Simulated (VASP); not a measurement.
OSZICAR of a VASP run on Mo₁₆O:

File OSZICAR:
```
...
DAV:   5    -0.173672988175E+03    0.77277E-03   -0.14555E-02  3120   0.430E-01    0.136E-01
DAV:   6    -0.173672946089E+03    0.42086E-04   -0.54375E-03  3160   0.243E-01    0.113E-01
DAV:   7    -0.173672825466E+03    0.12062E-03   -0.10630E-03  3160   0.111E-01    0.470E-02
DAV:   8    -0.173672859722E+03   -0.34255E-04   -0.68280E-04  3080   0.890E-02    0.463E-02
DAV:   9    -0.173672812838E+03    0.46884E-04   -0.32294E-04  3088   0.584E-02    0.199E-02
DAV:  10    -0.173672810028E+03    0.28098E-05   -0.32817E-05  1728   0.238E-02
   5 F= -.17367281E+03 E0= -.17367140E+03  d E =-.160660E+00
       N       E                     dE             d eps       ncg     rms          rms(c)
DAV:   1    -0.173696874441E+03   -0.24062E-01   -0.18573E+01  1952   0.162E+01    0.106E+00
DAV:   2    -0.173732352887E+03   -0.35478E-01   -0.38788E-01  2992   0.207E+00    0.903E-01
DAV:   3    -0.173778965706E+03   -0.46613E-01   -0.48662E-01  3544   0.237E+00    0.131E+00
DAV:   4    -0.173725035327E+03    0.53930E-01   -0.36538E-01  3616   0.205E+00    0.590E-01
DAV:   5    -0.173720451748E+03    0.45836E-02   -0.88185E-02  3024   0.955E-01    0.267E-01
DAV:   6    -0.173718934595E+03    0.15172E-02   -0.13355E-02  2952   0.419E-01    0.991E-02
DAV:   7    -0.173718909297E+03    0.25298E-04   -0.20546E-03  3192   0.149E-01    0.655E-02
DAV:   8    -0.173718865976E+03    0.43321E-04   -0.66547E-04  3128   0.813E-02    0.354E-02
DAV:   9    -0.173718859400E+03    0.65756E-05   -0.15647E-04  2928   0.412E-02    0.231E-02
DAV:  10    -0.173718859198E+03    0.20251E-06   -0.32817E-05  1760   0.239E-02
   6 F= -.17371886E+03 E0= -.17371684E+03  d E =-.460492E-01
       N       E                     dE             d eps       ncg     rms          rms(c)
DAV:   1    -0.173719538123E+03   -0.67872E-03   -0.47941E+00  1952   0.819E+00    0.553E-01
DAV:   2    -0.173732244179E+03   -0.12706E-01   -0.11868E-01  3072   0.116E+00    0.537E-01
DAV:   3    -0.173734937129E+03   -0.26930E-02   -0.13537E-01  3360   0.126E+00    0.577E-01
DAV:   4    -0.173726454496E+03    0.84826E-02   -0.65275E-02  3536   0.882E-01    0.310E-01
DAV:   5    -0.173725373733E+03    0.10808E-02   -0.23576E-02  3088   0.490E-01    0.139E-01
DAV:   6    -0.173724937695E+03    0.43604E-03   -0.34717E-03  3088   0.218E-01    0.517E-02
DAV:   7    -0.173724936229E+03    0.14659E-05   -0.48535E-04  3176   0.717E-02    0.312E-02
DAV:   8    -0.173724930389E+03    0.58400E-05   -0.17121E-04  2952   0.411E-02    0.193E-02
DAV:   9    -0.173724930245E+03    0.14395E-06   -0.49777E-05  2136   0.245E-02
   7 F= -.17372493E+03 E0= -.17372286E+03  d E =-.521202E-01
       N       E                     dE             d eps       ncg     rms          rms(c)
DAV:   1    -0.173734405821E+03   -0.94754E-02   -0.10144E+01  1952   0.115E+01    0.106E+00
DAV:   2    -0.173757643652E+03   -0.23238E-01   -0.23000E-01  3016   0.161E+00    0.908E-01
DAV:   3    -0.173785229677E+03   -0.27586E-01   -0.39192E-01  3536   0.213E+00    0.113E+00
DAV:   4    -0.173752671223E+03    0.32558E-01   -0.30292E-01  3704   0.185E+00    0.518E-01
DAV:   5    -0.173745636115E+03    0.70351E-02   -0.91236E-02  3176   0.971E-01    0.218E-01
DAV:   6    -0.173744463336E+03    0.11728E-02   -0.98232E-03  2987   0.351E-01    0.862E-02
DAV:   7    -0.173744436273E+03    0.27063E-04   -0.80390E-04  3120   0.968E-02    0.501E-02
DAV:   8    -0.173744415357E+03    0.20916E-04   -0.19416E-04  2992   0.439E-02    0.214E-02
DAV:   9    -0.173744422536E+03   -0.71790E-05   -0.10508E-04  2688   0.320E-02    0.187E-02
DAV:  10    -0.173744423527E+03   -0.99112E-06   -0.29207E-05  1648   0.210E-02
   8 F= -.17374442E+03 E0= -.17374214E+03  d E =-.194933E-01
       N       E                     dE             d eps       ncg     rms          rms(c)
DAV:   1    -0.173744437544E+03   -0.15008E-04   -0.89370E-03  2042   0.343E-01    0.318E-02
DAV:   2    -0.173744696950E+03   -0.25941E-03   -0.14537E-03  3504   0.126E-01    0.737E-02
DAV:   3    -0.173744451826E+03    0.24512E-03   -0.13515E-03  3376   0.126E-01    0.222E-02
DAV:   4    -0.173744461414E+03   -0.95883E-05   -0.78231E-05  2344   0.295E-02
   9 F= -.17374446E+03 E0= -.17374218E+03  d E =-.195312E-01
       N       E                     dE             d eps       ncg     rms          rms(c)
DAV:   1    -0.173746552216E+03   -0.21004E-02   -0.43241E+00  1952   0.737E+00    0.643E-01
DAV:   2    -0.173756174998E+03   -0.96228E-02   -0.96964E-02  2952   0.957E-01    0.472E-01
DAV:   3    -0.173776201577E+03   -0.20027E-01   -0.21451E-01  3640   0.154E+00    0.734E-01
DAV:   4    -0.173754017818E+03    0.22184E-01   -0.12374E-01  3624   0.118E+00    0.337E-01
DAV:   5    -0.173752044580E+03    0.19732E-02   -0.22764E-02  3048   0.447E-01    0.699E-02
DAV:   6    -0.173752053206E+03   -0.86261E-05   -0.31085E-03  3008   0.195E-01    0.549E-02
DAV:   7    -0.173751998623E+03    0.54583E-04   -0.47732E-04  2912   0.833E-02    0.286E-02
DAV:   8    -0.173751991938E+03    0.66853E-05   -0.11435E-04  2656   0.397E-02    0.194E-02
DAV:   9    -0.173751985425E+03    0.65128E-05   -0.46757E-05  2048   0.247E-02
  10 F= -.17375199E+03 E0= -.17374977E+03  d E =-.752401E-02
       N       E                     dE             d eps       ncg     rms          rms(c)
DAV:   1    -0.173752012245E+03   -0.20308E-04   -0.28652E-02  1982   0.600E-01    0.523E-02
DAV:   2    -0.173752065072E+03   -0.52827E-04   -0.58704E-04  2936   0.705E-02    0.367E-02
DAV:   3    -0.173752257235E+03   -0.19216E-03   -0.14746E-03  3376   0.128E-01    0.684E-02
DAV:   4    -0.173752047122E+03    0.21011E-03   -0.89390E-04  3280   0.103E-01    0.144E-02
DAV:   5    -0.173752050138E+03   -0.30165E-05   -0.10015E-04  2448   0.298E-02    0.992E-03
DAV:   6    -0.173752047032E+03    0.31062E-05   -0.14354E-05  1552   0.172E-02
  11 F= -.17375205E+03 E0= -.17374983E+03  d E =-.758562E-02
       N       E                     dE             d eps       ncg     rms          rms(c)
DAV:   1    -0.173753392042E+03   -0.13419E-02   -0.96618E-01  1952   0.343E+00    0.245E-01
DAV:   2    -0.173755491275E+03   -0.20992E-02   -0.23226E-02  3168   0.451E-01    0.225E-01
DAV:   3    -0.173756795078E+03   -0.13038E-02   -0.27424E-02  3440   0.559E-01    0.258E-01
DAV:   4    -0.173754820060E+03    0.19750E-02   -0.17979E-02  3456   0.455E-01    0.141E-01
DAV:   5    -0.173754395234E+03    0.42483E-03   -0.43365E-03  3024   0.215E-01    0.575E-02
DAV:   6    -0.173754340544E+03    0.54690E-04   -0.71650E-04  3168   0.954E-02    0.185E-02
DAV:   7    -0.173754339253E+03    0.12907E-05   -0.10061E-04  2592   0.362E-02    0.142E-02
DAV:   8    -0.173754336743E+03    0.25102E-05   -0.10726E-05  1448   0.156E-02
  12 F= -.17375434E+03 E0= -.17375220E+03  d E =-.228971E-02
       N       E                     dE             d eps       ncg     rms          rms(c)
DAV:   1    -0.173754340857E+03   -0.16040E-05   -0.26785E-03  2052   0.180E-01    0.140E-02
DAV:   2    -0.173754347084E+03   -0.62269E-05   -0.65450E-05  2136   0.256E-02    0.125E-02
DAV:   3    -0.173754352290E+03   -0.52064E-05   -0.85045E-05  1808   0.344E-02    0.143E-02
DAV:   4    -0.173754344703E+03    0.75876E-05   -0.40902E-05  1680   0.258E-02
  13 F= -.17375434E+03 E0= -.17375220E+03  d E =-.229767E-02
       N       E                     dE             d eps       ncg     rms          rms(c)
DAV:   1    -0.173754434309E+03   -0.82019E-04   -0.44645E-01  1952   0.258E+00    0.199E-01
DAV:   2    -0.173755263151E+03   -0.82884E-03   -0.97468E-03  2744   0.309E-01    0.161E-01
DAV:   3    -0.173755419044E+03   -0.15589E-03   -0.28274E-03  3384   0.175E-01    0.120E-01
DAV:   4    -0.173757202188E+03   -0.17831E-02   -0.14742E-02  3728   0.402E-01    0.204E-01
DAV:   5    -0.173755342351E+03    0.18598E-02   -0.12433E-02  3784   0.376E-01    0.795E-02
DAV:   6    -0.173755181246E+03    0.16111E-03   -0.12880E-03  3120   0.115E-01    0.199E-02
DAV:   7    -0.173755181384E+03   -0.13813E-06   -0.19253E-04  2952   0.434E-02    0.139E-02
DAV:   8    -0.173755178887E+03    0.24971E-05   -0.18619E-05  1616   0.180E-02
  14 F= -.17375518E+03 E0= -.17375300E+03  d E =-.834184E-03
       N       E                     dE             d eps       ncg     rms          rms(c)
DAV:   1    -0.173755157479E+03    0.23905E-04   -0.39661E-02  2002   0.766E-01    0.596E-02
DAV:   2    -0.173755248440E+03   -0.90961E-04   -0.97288E-04  2816   0.100E-01    0.512E-02
DAV:   3    -0.173755381633E+03   -0.13319E-03   -0.12407E-03  3432   0.118E-01    0.664E-02
DAV:   4    -0.173755235535E+03    0.14610E-03   -0.94008E-04  3312   0.106E-01    0.298E-02
DAV:   5    -0.173755235235E+03    0.29956E-06   -0.26683E-04  2856   0.520E-02    0.226E-02
DAV:   6    -0.173755225559E+03    0.96761E-05   -0.81883E-05  2464   0.319E-02
  15 F= -.17375523E+03 E0= -.17375305E+03  d E =-.880857E-03
       N       E                     dE             d eps       ncg     rms          rms(c)
DAV:   1    -0.173755349828E+03   -0.11459E-03   -0.31856E-01  1952   0.205E+00    0.142E-01
DAV:   2    -0.173756790341E+03   -0.14405E-02   -0.11768E-02  3272   0.352E-01    0.161E-01
DAV:   3    -0.173756389783E+03    0.40056E-03   -0.12972E-02  3344   0.395E-01    0.134E-01
DAV:   4    -0.173755880462E+03    0.50932E-03   -0.41171E-03  3336   0.220E-01    0.769E-02
DAV:   5    -0.173755810492E+03    0.69970E-04   -0.12415E-03  2920   0.111E-01    0.385E-02
DAV:   6    -0.173755784162E+03    0.26330E-04   -0.25885E-04  3208   0.589E-02    0.132E-02
DAV:   7    -0.173755786082E+03   -0.19203E-05   -0.56119E-05  2272   0.255E-02
  16 F= -.17375579E+03 E0= -.17375353E+03  d E =-.560523E-03
```

Question: Which electronic solver shows in the log?

Answer: It is blocked Davidson (ALGO = Normal, or the opening steps of other solvers). The INCAR had ALGO = Normal.

Question: Can the final energy be trusted as converged?

Answer: The calculation finished and met its thresholds. It stopped with EDIFF = 1E-5, NELM = 100, NSW = 50 and EDIFFG = -0.03 after 16 ionic steps (PBE GGA, plane waves, VASP's PBE PAW potentials (set 64)).

The cell is a thin slab with vacuum, built from Mo (bcc): (110) face, O adsorbed on the short-bridge site. Symmetry kept O from sliding off the bridge, so the converged energy belongs to this site and doesn't show that it is the stable one.
